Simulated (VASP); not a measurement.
# YSi2Ru2 (P1) in VASP: notebook, part 2 of 2

VASP 6.6.1. The steps go on from the part before.

### 4 Single point, PBE

Input file INCAR:

```
  PREC = Accurate
  ENCUT = 520
  EDIFF = 1E-6
  ISMEAR = -1
  SIGMA = 0.05
  LREAL = False
  LASPH = True
  NELM = 60
  ALGO = Fast
  ISIF = 2
  LWAVE = False
  LCHARG = True
  GGA = PE
  LELF = True
  LVHAR = True
  NBANDS = 32
```

Input file KPOINTS:

```
regular mesh
0
Gamma
  4 4 3
```

Input file POSCAR:

```
YSi2Ru2
1.0
    0.0220800000      4.0346950000      0.0367010000
    4.0291830000      0.0220800000      0.0248490000
    1.9971180000      1.9862740000     -4.7552470000
Y Ru Si
1 2 2
Direct
    0.0606666729      0.0370666494      0.9610955218
    0.7521370021      0.2336115094      0.4925153609
    0.2489219678      0.7163720718      0.5238236446
    0.3717394277      0.3277470752      0.2714787257
    0.6458630491      0.6178940665      0.7619505084
```

Potentials or basis: VASP PAW PBE potentials, release 64 (Y_sv, Ru_pv, Si).

On the command line:

```sh
> cat potpaw_PBE.64/Y_sv/POTCAR potpaw_PBE.64/Ru_pv/POTCAR potpaw_PBE.64/Si/POTCAR > POTCAR
> mpirun -np 1 vasp_std > vasp.out
```

OUTCAR:

```text
PREC = Accurate
   ENCUT = 520
   EDIFF = 1E-6
   ISMEAR = -1
   LREAL = False
   LASPH = True
   NELM = 60
   ISIF = 2
   GGA = PE

 ion  position               nearest neighbor table
   1  0.061  0.037  0.961-   3 2.81   2 2.93   5 2.95   5 2.98   4 2.98   3 3.00   5 3.01   5 3.09
                             2 3.11   2 3.14   4 3.17   4 3.26   3 3.27   4 3.31   2 3.37   3 3.48
   2  0.752  0.234  0.493-   4 2.23   4 2.33   5 2.34   5 2.45   3 2.80   3 2.84   3 2.88   3 2.90
                             1 2.93   1 3.11   1 3.14   1 3.37
   3  0.249  0.716  0.524-   5 2.28   4 2.31   5 2.36   4 2.39   2 2.80   1 2.81   2 2.84   2 2.88
                             2 2.90   1 3.00   1 3.27   1 3.48
   4  0.372  0.328  0.271-   2 2.23   3 2.31   2 2.33   3 2.39   5 2.45   1 2.98   1 3.17   1 3.26
                             1 3.31   1 3.48
   5  0.646  0.618  0.762-   3 2.28   2 2.34   3 2.36   2 2.45   4 2.45   1 2.95   1 2.98   1 3.01
                             1 3.09

  LATTYP: Found a triclinic cell.
 ALAT       =     5.5268561353
 B/A-ratio  =     0.7290437861
 C/A-ratio  =     0.7300574204
 COS(alpha) =     0.0110076564
 COS(beta)  =     0.3535170383
 COS(gamma) =     0.3579989442

  Lattice vectors:

 A1 = (  -1.9971180000,  -1.9862740000,   4.7552470000)
 A2 = (  -4.0291830000,  -0.0220800000,  -0.0248490000)
 A3 = (  -0.0220800000,  -4.0346950000,  -0.0367010000)

Analysis of symmetry for initial positions (statically):
=====================================================================
 Subroutine PRICEL returns:
 Original cell was already a primitive cell.

 Routine SETGRP: Setting up the symmetry group for a
 triclinic supercell.

 Subroutine GETGRP returns: Found  1 space group operations
 (whereof  1 operations were pure point group operations)
 out of a pool of  2 trial point group operations.

The static configuration has the point symmetry C_1 .

Analysis of symmetry for dynamics (positions and initial velocities):
=====================================================================
[... 139 lines left out ...]
  Thomas-Fermi vector in A             =   2.508521
   LORBIT       =      0    0 simple, 1 ext, 2 COOP (PROOUT), +10 PAW based schemes
   GGA     = PE    functional components
   LHFCALC =     F    Hartree Fock is set to
   AEXX    =    0.0000 exact exchange contribution
   IVDW    =     0    specifies the selected vdW correction
   LEPSILON=     F    determine dielectric tensor
   LRPA    =     F    only Hartree local field effects (RPA)
 non-spin polarized calculation
 RMM-DIIS sequential band-by-band and
  energy-cutoff  :      520.00
  volume of cell :       77.79
 maximum number of plane-waves:      2115
   NGX = 15   NGY = 15   NGZ = 21

 number of electron      46.9999993 magnetization

 Free energy of the ion-electron system (eV)
  ---------------------------------------------------
  ext. energy  EPLUGINS =         0.00000000
  ---------------------------------------------------
  free energy    TOTEN  =       -39.56522146 eV

  energy without entropy =      -39.54822301  energy(sigma->0) =      -39.55672223

 E-fermi :   9.1594     XC(G=0): -12.0627

 val. band max:        9.1583004893   @ k =   0.2500   0.2500   0.3333
 cond. band min:       9.1969836724   @ k =  -0.0000   0.0000   0.3333
 fundamental gap:      0.0386831831
 Fermi energy:         9.1594289862

 k-point     1 :       0.0000    0.0000    0.0000
  band No.  band energies     occupation
      1     -33.2101      2.00000
      2     -33.1679      2.00000
      3     -33.0172      2.00000
      4     -32.9191      2.00000
      5     -32.8780      2.00000
      6     -32.8394      2.00000
[... 829 lines left out ...]
     31      14.7176      0.00000
     32      15.2389      0.00000

 [... further k-points ...]

------------------------ aborting loop because EDIFF is reached ----------------------------------------

  FORCE on cell =-STRESS in cart. coord.  units (eV):
  Direction    XX          YY          ZZ          XY          YZ          ZX
  --------------------------------------------------------------------------------------
  -------------------------------------------------------------------------------------
  Total        7.2524943     10.3891446      6.1241252     -0.5253752     -0.7091026      0.8293931
  in kB      149.3685186    213.9693014    126.1292286    -10.8203478    -14.6043014     17.0817397
  external PRESSURE =     163.1556829 kB  Pullay stress =       0.0000000 kB

 VOLUME and BASIS-vectors are now :
 -----------------------------------------------------------------------------
  energy-cutoff  :      520.00
  volume of cell :       77.79
      direct lattice vectors                 reciprocal lattice vectors
     0.022080000  4.034695000  0.036701000    -0.001984155  0.246930421  0.102309908
     4.029183000  0.022080000  0.024849000     0.247566506 -0.002291887  0.103016144
     1.997118000  1.986274000 -4.755247000     0.001278369  0.001893833 -0.208966070

 POSITION                                       TOTAL-FORCE (eV/Angst)
 -----------------------------------------------------------------------------------
      2.07011      2.15459     -4.56710        -0.906826     -0.678580     -1.575950
      1.94148      4.01807     -2.30862         0.693832      1.437343     -0.957965
      3.93803      2.06060     -2.46397        -0.206643      0.468894      1.251791
      1.87094      2.04632     -1.26916         0.859852     -0.662815      1.048910
      4.02557      4.13295     -3.58420        -0.440215     -0.564842      0.233215
 -----------------------------------------------------------------------------------
    total drift:                                0.000013     -0.000011     -0.000160

  FREE ENERGIE OF THE ION-ELECTRON SYSTEM (eV)
  ---------------------------------------------------
  free  energy   TOTEN  =       -39.5652214580 eV

  energy  without entropy=      -39.5482230094  energy(sigma->0) =      -39.55672223
```

It took 79 s on 1 thread of AMD EPYC 9R45 (Zen 5), shared host; peak memory 0.21 GiB.

Results:

- Free energy: -39.5652 eV
- Pressure: 16.3 GPa
- Largest force: 1.941 eV/Å
- Band gap on the k mesh: none (metal or under the smearing width)

Forces on the atoms (eV/Å):
```
Y   -0.907 -0.679 -1.576
Ru   0.694  1.437 -0.958
Ru  -0.207  0.469  1.252
Si   0.860 -0.663  1.049
Si  -0.440 -0.565  0.233
```

Stress tensor (GPa, compression positive):
```
14.94 -1.08  1.71
-1.08 21.40 -1.46
 1.71 -1.46 12.61
```

Caveat: the k mesh is coarse (spacing up to 0.44 Å⁻¹), so the values aren't converged; so large a pressure means that the cell lies far from this level's equilibrium, or that cutoff or potentials fall short; forces of over 1 eV/Å show positions far from the minimum, so gaps and moduli don't describe the material at rest.

### 5 Molecular dynamics, PBE

Input file INCAR:

```
SYSTEM = YSi2Ru2
PREC = Accurate
ENCUT = 520
EDIFF = 1E-5
ISMEAR = -1
SIGMA = 0.05
LREAL = .False.
LASPH = .True.
NELM = 80
ALGO = Normal
ISIF = 2
LWAVE = .False.
LCHARG = .False.
GGA = PE
IBRION = 0
NSW = 20
POTIM = 1.0
TEBEG = 300.0
TEEND = 300.0
ISYM = 0
NELMIN = 4
RANDOM_SEED = 974346 0 0
MDALGO = 2
SMASS = 0
```

Input file KPOINTS:

```
Automatic mesh
0
Gamma
  4 4 3
  0 0 0
```

Input file POSCAR:

```
YSi2Ru2
1.0
    0.0220800000      4.0346950000      0.0367010000
    4.0291830000      0.0220800000      0.0248490000
    1.9971180000      1.9862740000     -4.7552470000
Y Ru Si
1 2 2
Direct
    0.0569290000      0.0422020000      0.9595000000
    0.7566260000      0.2311550000      0.4921420000
    0.2453910000      0.6975390000      0.5168740000
    0.3804720000      0.3822530000      0.2692420000
    0.6455150000      0.6237470000      0.7955920000
```

Potentials or basis: VASP PAW PBE potentials, release 64 (Y_sv, Ru_pv, Si).

On the command line:

```sh
> cat potpaw_PBE.64/Y_sv/POTCAR potpaw_PBE.64/Ru_pv/POTCAR potpaw_PBE.64/Si/POTCAR > POTCAR
> mpirun -np 1 vasp_std > vasp.out
```

OUTCAR:

```text
SYSTEM = YSi2Ru2
   PREC = Accurate
   ENCUT = 520
   EDIFF = 1E-5
   ISMEAR = -1
   LREAL = .False.
   LASPH = .True.
   NELM = 80
   ISIF = 2
   GGA = PE
   IBRION = 0
   NSW = 20
   POTIM = 1.0
   TEBEG = 300.0
   ISYM = 0
   NELMIN = 4

 ion  position               nearest neighbor table
   1  0.057  0.042  0.959-   3 2.76   5 2.92   5 2.94   2 2.95   5 2.96   5 3.01   2 3.08   3 3.10
                             2 3.13   4 3.13   4 3.15   4 3.25   3 3.25   4 3.30   4 3.32   2 3.39
   2  0.757  0.231  0.492-   4 2.23   4 2.35   5 2.36   5 2.62   3 2.78   3 2.81   3 2.90   3 2.93
                             1 2.95   1 3.08   1 3.13   1 3.39
   3  0.245  0.698  0.517-   4 2.12   5 2.32   5 2.55   4 2.57   1 2.76   2 2.78   2 2.81   2 2.90
                             2 2.93   1 3.10   1 3.25   1 3.47
   4  0.380  0.382  0.269-   3 2.12   2 2.23   5 2.27   2 2.35   3 2.57   1 3.13   1 3.15   1 3.25
[... 417 lines left out ...]
 cond. band min:       9.1280455373   @ k =   0.2500   0.5000   0.3333
 fundamental gap:      0.0619022425
 Fermi energy:         9.1187671514

 k-point     1 :       0.0000    0.0000    0.0000
  band No.  band energies     occupation
      1     -33.1552      2.00000
      2     -33.1224      2.00000
      3     -32.9760      2.00000
      4     -32.9267      2.00000
      5     -32.8462      2.00000
      6     -32.7994      2.00000
[... 733 lines left out ...]
     27      11.7897      0.00000
     28      12.8088      0.00000

 [... further k-points ...]

------------------------ aborting loop because EDIFF is reached ----------------------------------------

  FORCE on cell =-STRESS in cart. coord.  units (eV):
  Direction    XX          YY          ZZ          XY          YZ          ZX
  --------------------------------------------------------------------------------------
  -------------------------------------------------------------------------------------
  Total        6.2351207      7.4465566      6.5591524     -0.8218227     -0.2466752     -1.0192872
  in kB      128.4152322    153.3653223    135.0888171    -16.9258232     -5.0803921    -20.9926976
  external PRESSURE =     138.9564572 kB  Pullay stress =       0.0000000 kB
[... 26 lines left out ...]
  ENERGY OF THE ELECTRON-ION-THERMOSTAT SYSTEM (eV)
  ---------------------------------------------------
% ion-electron   TOTEN  =       -39.426016  see above
  kinetic energy EKIN   =         0.199354
  kin. lattice  EKIN_LAT=         0.000000  (temperature  385.57 K)
  nose potential ES     =         0.316549
  nose kinetic   EPS    =         0.351553
  ---------------------------------------------------
  total energy   ETOTAL =       -38.558560 eV
```

Wall time 3.8 min (1 thread of AMD EPYC 9R45 (Zen 5), shared host); peak memory 0.27 GiB.

Step by step:
```tsv
step	potential energy change (eV)	largest force (eV/Å)	pressure (GPa)	volume (Å³)	temperature (K)
1	0.0000	4.7491	17.40	77.79	287
2	0.0223	4.7989	17.44	77.79	257
3	0.0338	4.8087	17.35	77.79	236
4	0.0345	4.7869	17.28	77.79	237
5	0.0243	4.7318	17.10	77.79	260
6	0.0036	4.6408	16.95	77.79	305
7	-0.0273	4.5239	16.74	77.79	370
8	-0.0675	4.3774	16.49	77.79	452
9	-0.1159	4.2097	16.22	77.79	544
10	-0.1711	4.0254	15.93	77.79	637
11	-0.2311	3.8313	15.64	77.79	718
12	-0.2941	3.6338	15.35	77.79	776
13	-0.3577	3.4405	15.08	77.79	800
14	-0.4201	3.2568	14.82	77.79	789
15	-0.4796	3.0875	14.60	77.79	746
16	-0.5352	2.9347	14.40	77.79	681
17	-0.5861	2.7994	14.23	77.79	604
18	-0.6323	2.6813	14.09	77.79	525
19	-0.6739	2.5786	13.98	77.79	451
20	-0.7111	2.4899	13.90	77.79	386
```

Caveat: the k mesh is coarse (spacing up to 0.44 Å⁻¹), so the values aren't converged.
